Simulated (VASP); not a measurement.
Calculation: r2SCAN meta-GGA, VASP's PBE PAW potentials (set 64) (plane waves; VASP).

VASP input:

KPOINTS:
```
kpoints
0
gamma
9 9 9
0 0 0
```

INCAR:
```
! general
SYSTEM  = TlCl
PREC    = Accurate
ENCUT   = 400   ! plane-wave cut-off (eV)
LREAL   = F
LASPH   = T
NBANDS  = 42

! electronic loop
EDIFF   = 1E-7   ! SCF stop (eV)
NELM    = 100   ! most electronic steps
ALGO    = Normal   ! blocked Davidson
LMAXMIX = 4   ! l cut-off of mixed one-centre charges
LMIXTAU = T

! smearing
ISMEAR  = 0
SIGMA   = 0.01   ! width (eV)

! functional
METAGGA = R2SCAN

! output
LWAVE   = F
LCHARG  = F
NEDOS   = 1001

! other
LOPTICS = T
LPEAD   = T
CSHIFT  = 0.1
```

File POSCAR:
```
TlCl
1
    3.8339273425    -0.0000000000     0.0000000000
    0.0000000000     3.8339273425    -0.0000000000
    0.0000000000     0.0000000000     3.8339273425
Tl Cl
1 1
Direct
  0.0000000000   0.0000000000   0.0000000000
  0.5000000000   0.5000000000   0.5000000000
```

POTCAR, in this order: Tl_d Cl (PBE.64 set). Program: vasp_std.

The run wrote:

**OSZICAR**
```
       N       E                     dE             d eps       ncg     rms          rms(c)
DAV:   1     0.645389079453E+02    0.64539E+02   -0.68028E+03  2972   0.345E+02
DAV:   2    -0.619036586351E+02   -0.12644E+03   -0.11845E+03  3584   0.135E+02
DAV:   3    -0.671977344136E+02   -0.52941E+01   -0.52488E+01  3622   0.244E+01
DAV:   4    -0.672270336742E+02   -0.29299E-01   -0.29292E-01  3446   0.192E+00
DAV:   5    -0.672274011921E+02   -0.36752E-03   -0.36750E-03  3596   0.208E-01    0.319E+00
DAV:   6    -0.613541105833E+02    0.58733E+01   -0.10699E+00  3328   0.502E+00    0.372E+00
DAV:   7    -0.614249830697E+02   -0.70872E-01   -0.23084E-01  3100   0.190E+00    0.175E+00
DAV:   8    -0.614957548563E+02   -0.70772E-01   -0.32310E-01  3012   0.200E+00    0.776E-01
DAV:   9    -0.614781846350E+02    0.17570E-01   -0.94809E-02  3012   0.111E+00    0.694E-01
DAV:  10    -0.615365429814E+02   -0.58358E-01   -0.17328E-02  3362   0.480E-01    0.194E-01
DAV:  11    -0.615340523575E+02    0.24906E-02   -0.27973E-02  3054   0.680E-01    0.310E-01
DAV:  12    -0.615344951001E+02   -0.44274E-03   -0.96099E-04  3572   0.808E-02    0.355E-01
DAV:  13    -0.615308605272E+02    0.36346E-02   -0.34172E-04  3058   0.754E-02    0.378E-01
DAV:  14    -0.615419055625E+02   -0.11045E-01   -0.14556E-03  3000   0.165E-01    0.632E-01
DAV:  15    -0.615469878829E+02   -0.50823E-02   -0.10020E-03  3280   0.138E-01    0.100E+00
DAV:  16    -0.615471247061E+02   -0.13682E-03   -0.67539E-05  3568   0.248E-02    0.106E+00
DAV:  17    -0.615465898592E+02    0.53485E-03   -0.41578E-05  3076   0.266E-02    0.860E-01
DAV:  18    -0.615465797906E+02    0.10069E-04   -0.57053E-05  3430   0.220E-02    0.659E-01
DAV:  19    -0.615464690613E+02    0.11073E-03   -0.13248E-04  3120   0.340E-02    0.334E-01
DAV:  20    -0.615466996466E+02   -0.23059E-03   -0.73631E-05  3126   0.256E-02    0.128E-01
DAV:  21    -0.615469537858E+02   -0.25414E-03   -0.45989E-05  3052   0.247E-02    0.158E-02
DAV:  22    -0.615470436640E+02   -0.89878E-04   -0.26336E-05  3094   0.218E-02    0.170E-02
DAV:  23    -0.615470481024E+02   -0.44383E-05   -0.45493E-06  3226   0.920E-03    0.218E-02
DAV:  24    -0.615470533623E+02   -0.52599E-05   -0.24913E-06  3196   0.659E-03    0.124E-02
DAV:  25    -0.615470536435E+02   -0.28120E-06   -0.37288E-07  3438   0.216E-03    0.198E-03
DAV:  26    -0.615470537644E+02   -0.12088E-06   -0.66945E-08  3252   0.856E-04    0.188E-03
DAV:  27    -0.615470537357E+02    0.28721E-07   -0.89416E-09  2128   0.391E-04
   1 F= -.61547054E+02 E0= -.61547054E+02  d E =-.469442E-25
 imaginary and real dielectric function
```

**OUTCAR**
```
------------------------ aborting loop because EDIFF is reached ----------------------------------------
  FORCE on cell =-STRESS in cart. coord.  units (eV):
  Direction    XX          YY          ZZ          XY          YZ          ZX
  --------------------------------------------------------------------------------------
  Total       -0.0014470     -0.0014470     -0.0014470     -0.0000000      0.0000000      0.0000000
  in kB       -0.0411387     -0.0411387     -0.0411387     -0.0000000      0.0000000      0.0000000
  external PRESSURE =      -0.0411387 kB  Pullay stress =       0.0000000 kB
  volume of cell :       56.35
      direct lattice vectors                 reciprocal lattice vectors
     3.833927343  0.000000000  0.000000000     0.260829147  0.000000000  0.000000000
     0.000000000  3.833927343  0.000000000     0.000000000  0.260829147  0.000000000
     0.000000000  0.000000000  3.833927343     0.000000000  0.000000000  0.260829147
 POSITION                                       TOTAL-FORCE (eV/Angst)
 -----------------------------------------------------------------------------------
      0.00000      0.00000      0.00000         0.000000      0.000000      0.000000
      1.91696      1.91696      1.91696         0.000000      0.000000      0.000000
 -----------------------------------------------------------------------------------
    total drift:                                0.000000      0.000000      0.000000
  FREE ENERGIE OF THE ION-ELECTRON SYSTEM (eV)
  ---------------------------------------------------
  free  energy   TOTEN  =       -61.5470537357 eV

  energy  without entropy=      -61.5470537357  energy(sigma->0) =      -61.54705374

 plasma frequency squared (from intraband transitions) (eV^2)
  --------------------------------------------------------------------------------------
       0.000       0.000       0.000
       0.000       0.000       0.000
       0.000       0.000       0.000

 plasma frequency squared (from interband transitions, int dw w eps(2)(w)) (eV^2)
  --------------------------------------------------------------------------------------
     429.800       0.000       0.000       0.000      -0.000       0.000
       0.000      -0.000     429.800       0.000       0.000       0.000
      -0.000      -0.000       0.000      -0.000     429.800       0.000
```
(Selected blocks of OUTCAR.)

The dielectric response may not be converged in the k-mesh; for small gaps it tends to come out too large.

The compound is TlCl in the CsCl type structure. It was relaxed first.
